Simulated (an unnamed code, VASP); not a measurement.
# MnF2 in two plane-wave programs

Wanted: the spread between two codes on one cell, functional and k mesh. The cell is taken from a series of VASP runs on this material, whose earlier steps may have relaxed, scaled or displaced it; both programs get it as it stands.

Main program and level: unnamed code; plane waves, with VASP 6.6.1 beside it; single point at PBE, DFT+U and single point at PBE, DFT+U, spin-orbit coupling.

## (1) Starting point

Symmetry: P4_2/mnm, No. 136, tetragonal system. Conventional cell: a = 4.874 Å, b = 4.874 Å, c = 3.311 Å, α = 90.00°, β = 90.00°, γ = 90.00°. Nearest to Mn lie 6 F at 2.10 to 2.13 Å. F has 3 Mn at 2.10 to 2.13 Å nearest. Farther neighbours and most contacts between anions are not listed.

## (2) the unnamed code: single point, PBE, DFT+U

The unnamed code runs on its default PAW (the set named soft_2) files.

A single point gives forces, pressure and levels at one fixed geometry, so differences don't come from the geometry; what else differs is listed under the comparison.

The input, input.yaml:

```yaml
crystal:
  lattice:
    - [4.8738, 0.0, 0.0]
    - [0.0, 4.8738, 0.0]
    - [0.0, 0.0, 3.3107]
  atoms:
    - { symbol: Mn, position: [0.0, 0.0, 0.0], spin: 4.5 }
    - { symbol: Mn, position: [0.5, 0.5, 0.5], spin: -4.5 }
    - { symbol: F, position: [0.3053, 0.3053, 0.0] }
    - { symbol: F, position: [0.1947, 0.8053, 0.5] }
    - { symbol: F, position: [0.6947, 0.6947, 0.0] }
    - { symbol: F, position: [0.8053, 0.1947, 0.5] }
hamiltonian:
  xc: pbe
  pseudopotentials: { kind: paw }
  hubbard: { sites: [{ species: Mn, l: d, u_eff: 4.0 }] }
magnetization:
  spin_polarized: true
kpoints:
  mp_grid: { grid: [6, 6, 10] }
scf:
  occupations: { method: fermi_dirac, width: 0.02 }
  n_extra_bands: 11
output:
  forces: true
  stress: true
  eigenvalues: true
```

Started as:

```bash
> dft run input.yaml --threads 4 --pin off --max-ram 9216MiB --backend cpu --events-out ev --progress --plain --runs-dir out
```

Numbers of over 12 decimals in the logs are rounded to 6 here.

The log of the run:

```text
Mn: projections on atomic orbitals take those of the free atom [Ne] 3s2 3p6 3d5 4s2, of charge +0.00 (hamiltonian.pseudopotentials.projection_atoms); the dataset's partial waves leave at most 9.0e-7 of an orbital's norm unspanned inside its sphere
F: projections on atomic orbitals take those of the free atom [He] 2s2 2p5, of charge +0.00 (hamiltonian.pseudopotentials.projection_atoms); the dataset's partial waves leave at most 1.6e-8 of an orbital's norm unspanned inside its sphere
scf.n_extra_bands = 11 over 29 filled bands (N_el = 58.0): the run solves 40 bands
Engine: dft, aarch64-unknown-linux-gnu
Pseudopotentials: kind: paw
Pseudopotential: Mn, paw, valence charge 15, recommended cutoff 420 eV (normal), Mn.paw
Pseudopotential: F, paw, valence charge 7, recommended cutoff 420 eV (normal), F.paw
Functional definition: PBE
  parameter kappa = 0.804
  parameter beta = 0.066725
  exchange = pbe_x(kappa = kappa, mu = beta*pi^2/3)
  correlation = pbe_c(beta = beta)
Crystal: 6 atoms, lattice volume = 78.642 Å³
Basis set: ecut = 420 eV, 1519 PW (Γ), exchange–correlation on 72×72×48 points (8 copies of the dense FFT grid, shifted against one another)
Bands: 40, of which v1, the nominal top of the filled ones, is band 29 counted from 1 (28 counted from 0)
Symmetry: 8 space group operations
Space group: Cmmm (ITA 65), of the structure as read, at distance tolerance 4.3e-5 Å
Magnetic group: BNS 136.498 (UNI 1158), of the structure as read, at distance tolerance 4.3e-5 Å
k-points: 78 of 360
Non-local potential: Mn, projectors of the file, l = 0: 3, l = 1: 2, l = 2: 3, l = 3: 1
Non-local potential: F, projectors of the file, l = 0: 2, l = 1: 2, l = 2: 1
PAW form: soft (Blöchl's): semilocal exchange-correlation on the pseudo side does not see the compensation charge
PAW one-centre angular grid: Mn, 590 points (default); XC on 64 Gauss nodes
PAW one-centre angular grid: F, 110 points (default); XC on 64 Gauss nodes
Initial density: superposition of atomic densities (chi_scale 0.1, normalization cell, long waves kept (reshape's long-wave potential 0.01 eV rms))
Starting moments: Σ|m| = 9 μB on 2 of 6 sites
Starting magnetic order: altermagnet, d-wave, planar spin-momentum locking; spin-degenerate planes through Γ normal to [0 1 0], [1 0 0] of the run's lattice
Initial wavefunctions: pseudopotential atomic-orbital guess
Functional: x = pbe(κ = 0.804, μ = 0.219515), c = pbe(β = 0.066725)
SCF iter   1: F=—  HF=-11054.373808 eV  |F-HF|=—  |Δ(HF+E_count)|=         —  Δρ=3.97e-1 (↑3.97e-1 ↓3.97e-1)  dr2=3.99e2  dr2_m=2.08e1  M=-0.000 μB ∫|m|=3.222 μB  β_m=0.30  ethr=3.10e-3  ⟨swp⟩=5.5  Hψ=23477  notcnv=0
preconditioner: auto → Kerker (q_TF=auto, 2.593 Å⁻¹)  [metal: Δε(μ)=0.003 eV  Ē_g=12.909 eV  σ=0.020 eV  W_gap=0.04  n_scr=22 (ndim 8)  ℏωp=27.1 eV  f_vac=0.063  D(μ)=8.25/eV (n_scr^D=112)]
spin=Collinear: Kerker preconditioning applied to the charge; magnetization (m = ρ↑ − ρ↓) channel mixes plain (no charge-response kernel on spin).
SCF iter   2: F=—  HF=-11033.523702 eV  |F-HF|=—  |Δ(HF+E_count)|=    2.09e1  Δρ=1.11e-1 (↑1.11e-1 ↓1.11e-1)  dr2=1.14e1  dr2_m=3.58e0  M=0.000 μB ∫|m|=9.683 μB  β_m=1.00  ethr=3.10e-3  ⟨swp⟩=4.0  Hψ=17347  notcnv=0  defer=449
preconditioner: auto → Resta (q_TF=auto, 2.593 Å⁻¹)  ε∞=4.0  [insulator: Δε(μ)=2.816 eV  Ē_g=15.551 eV  σ=0.020 eV  W_gap=1.00  n_scr=22 (ndim 8)  ℏωp=27.1 eV  f_vac=0.034  D(μ)=0.00/eV (n_scr^D=0)  ε∞_Penn≈4.0]
spin=Collinear: Resta preconditioning applied to the charge; magnetization (m = ρ↑ − ρ↓) channel mixes plain (no charge-response kernel on spin).
SCF iter   3: F=—  HF=-11031.251994 eV  |F-HF|=—  |Δ(HF+E_count)|=    2.27e0  Δρ=4.54e-2 (↑4.54e-2 ↓4.54e-2)  dr2=3.26e0  dr2_m=2.36e-2  M=0.000 μB ∫|m|=9.730 μB  β_m=1.00  ethr=3.10e-3  ⟨swp⟩=3.4  Hψ=13390  notcnv=0  defer=632
SCF iter   4: F=—  HF=-11031.826979 eV  |F-HF|=—  |Δ(HF+E_count)|=   5.75e-1  Δρ=1.42e-2 (↑1.42e-2 ↓1.42e-2)  dr2=2.23e-1  dr2_m=3.81e-2  M=0.000 μB ∫|m|=9.700 μB  β_m=0.30  ethr=3.10e-3  ⟨swp⟩=3.2  Hψ=13634  notcnv=0  defer=690
Mixer restart at iter 4: flushing history
spin-set hold released at iteration 4 (site moments contracting): the magnetisation degrees of freedom join the quasi-Newton model from the next iteration; the mixer history was flushed
SCF iter   5: F=—  HF=-11032.424321 eV  |F-HF|=—  |Δ(HF+E_count)|=   5.97e-1  Δρ=9.06e-3 (↑9.06e-3 ↓9.06e-3)  dr2=9.04e-2  dr2_m=2.07e-2  M=0.000 μB ∫|m|=9.719 μB  β_m=0.65  ethr=3.85e-4  ⟨swp⟩=2.6  Hψ=8672  notcnv=0  defer=660
SCF iter   6: F=—  HF=-11033.088639 eV  |F-HF|=—  |Δ(HF+E_count)|=   6.64e-1  Δρ=4.74e-3 (↑4.74e-3 ↓4.74e-3)  dr2=3.04e-2  dr2_m=1.95e-3  M=0.000 μB ∫|m|=9.741 μB  β_m=0.60  ethr=1.56e-4  ⟨swp⟩=3.0  Hψ=12162  notcnv=0  defer=660
SCF iter   7: F=—  HF=-11033.086433 eV  |F-HF|=—  |Δ(HF+E_count)|=   2.21e-3  Δρ=9.01e-4 (↑9.01e-4 ↓9.01e-4)  dr2=2.34e-3  dr2_m=7.35e-5  M=0.000 μB ∫|m|=9.746 μB  β_m=0.80  ethr=5.24e-5  ⟨swp⟩=3.0  Hψ=10724  notcnv=0  defer=660
SCF iter   8: F=—  HF=-11033.089093 eV  |F-HF|=—  |Δ(HF+E_count)|=   2.66e-3  Δρ=2.35e-4 (↑2.35e-4 ↓2.35e-4)  dr2=2.49e-4  dr2_m=4.04e-6  M=0.000 μB ∫|m|=9.746 μB  β_m=0.90  ethr=4.04e-6  ⟨swp⟩=2.2  Hψ=10804  notcnv=0  defer=628
SCF iter   9: F=—  HF=-11033.089429 eV  |F-HF|=—  |Δ(HF+E_count)|=   3.36e-4  Δρ=6.50e-5 (↑6.50e-5 ↓6.50e-5)  dr2=1.25e-5  dr2_m=1.41e-6  M=0.000 μB ∫|m|=9.746 μB  β_m=0.95  ethr=4.29e-7  ⟨swp⟩=2.0  Hψ=9138  notcnv=0  defer=628
SCF iter  10: F=—  HF=-11033.089447 eV  |F-HF|=—  |Δ(HF+E_count)|=   1.74e-5  Δρ=2.90e-5 (↑2.90e-5 ↓2.90e-5)  dr2=1.58e-6  dr2_m=3.00e-8  M=0.000 μB ∫|m|=9.746 μB  β_m=0.86  ethr=2.15e-8  ⟨swp⟩=2.0  Hψ=9462  notcnv=0  defer=628
SCF iter  11: F=—  HF=-11033.089447 eV  |F-HF|=—  |Δ(HF+E_count)|=   5.74e-8  Δρ=1.36e-5 (↑1.36e-5 ↓1.36e-5)  dr2=2.57e-7  dr2_m=4.28e-8  M=0.000 μB ∫|m|=9.746 μB  β_m=0.90  ethr=2.72e-9  ⟨swp⟩=2.1  Hψ=9968  notcnv=0  defer=628
SCF iter  12: F=-11033.089447 eV  HF=-11033.089447 eV  |F-HF|=2.38e-8  |Δ(HF+E_count)|=   1.15e-7  Δρ=2.00e-6 (↑1.99e-6 ↓2.00e-6)  dr2=1.50e-8  dr2_m=2.04e-10  M=0.000 μB ∫|m|=9.746 μB  ethr=1.72e-10  ⟨swp⟩=10.1  Hψ=30075  notcnv=0
SCF 1 converged in 12 iterations: F = -11033.089447 eV  dr2 = 1.50e-8
  greatest PAW one-centre occupation: 1.004 electrons in one spin orbital (limit 2), on the Mn atom at site 1 (counted from 0), in its partial waves of l = 1
SCF converged after 12 iterations
Magnetization: 0.0000 μB (29.0000 up, 29.0000 down)
Absolute magnetization: 9.7479 μB (∫|ρ↑−ρ↓|, with the PAW one-centre terms)
Spin contamination: 4.9846 ħ² per cell (⟨S²⟩ above its minimum at these occupations)
Per-site moments (μB) at R_I (Å): [(4.225649, 0.868027), (-4.225649, 0.868027), (-0.021449, 0.868027), (0.021449, 0.868027), (-0.021449, 0.868027), (0.021449, 0.868027)]
Free energy (F): -11033.089447 eV
Harris-Foulkes:  -11033.089447 eV  (|F-HF|=2.38e-8)
Internal energy: -11033.089447 eV  (E = F + TS)
E sigma→0 (E₀):  -11033.089447 eV
Fermi energy:    7.137727 eV
--- Per-component energies (eV) ---
  E_band       = -836.977108
  E_kinetic    = 1422.223655
  E_local      = -7229.591149  (includes V_loc(G=0)·N_el)
  E_nonlocal   = 808.157714
  E_hartree    = 2880.575386
  E_xc         = -538.575413
  E_vxc        = -689.208913  (∫ρ·V_xc dr)
  E_hubbard    = 0.829398  (on-site DFT+U / exact-exchange correction)
  E_vhub       = -19.104449  (the Hubbard potential's part of the band-sum identity)
  E_paw        = -3421.709655  (= ΣΔE_a)
  E_vpaw       = -890.614130  (= ΣTr[D̂ρ^β])
  E_aug_tail   = 0.008184  (compensation charges beyond the density's cutoff)
  E_ewald      = -4955.007567
  E_smearing   = -0.000000  (= −TS)
  E_closure    = 0.000000  (closes the sum)
  Σ components = -11033.089447   (vs F -11033.089447, Δ=0.00e0)
--- Forces (eV/Å), atoms counted from 1 ---
  atom   1  Mn    -0.00000000    -0.00000000     0.00000000
  atom   2  Mn     0.00000000     0.00000000     0.00000000
  atom   3  F     -0.05257261    -0.05257261     0.00000000
  atom   4  F      0.05257272    -0.05257272     0.00000000
  atom   5  F      0.05257261     0.05257261     0.00000000
  atom   6  F     -0.05257272     0.05257272     0.00000000
  max |Σ_I F_I| component: 6.94e-18 eV/Å
--- Stress (GPa, compression-positive) ---
        5.167062      -0.000000       0.000000
       -0.000000       5.167062       0.000000
        0.000000       0.000000       5.932749
  P = ⅓ Tr σ = 5.4223 GPa (54.223 kbar)
--- Band table (eV; the first three rows and the last of 156) ---
  k-point 0 ↑: bands = [... 25 lower, 3.2379, 3.6497, 4.7839, 5.2465, 8.9344, 10.9575, 11.4601, 11.4707, ... 7 higher]
  k-point 1 ↑: bands = [... 25 lower, 3.3707, 3.6257, 4.7776, 5.1391, 9.2028, 11.0157, 11.4396, 11.4478, ... 7 higher]
  k-point 2 ↑: bands = [... 25 lower, 3.5777, 3.5961, 4.7648, 4.8997, 9.9148, 11.1614, 11.3852, 11.3936, ... 7 higher]
  k-point 77 ↓: bands = [... 25 lower, 3.4077, 3.7293, 4.4830, 5.0477, 11.2338, 11.2547, 11.4816, 11.7945, ... 7 higher]
Occupation matrices written to <dir>
```

Run time: 9.6 s. Hardware: 4 threads of Arm Neoverse V2, shared host; peak memory 0.77 GiB.

Reading the cycles: dr2 is the Hartree energy of the density residual (eV), the measure of convergence; HF is the Harris–Foulkes estimate of the energy, which meets the free energy F at convergence.

The run ends at a pressure of 5.42 GPa, with forces up to 0.074 eV/Å.

(Continued in part 2 of 3.)

[Lines on the potential files, build, host, timing and source positions are cut from VASP's logs without a mark.]

[Logs are printed without paths, hosts, clocks, repeated set-up lines and the standing remarks that a program may print on its own settings, such as how far it seeks lower states.]

[Hosts, paths, dates, database ids (printed as entryN), source tags and the programs' standing remarks are cut or masked in the printed files.]
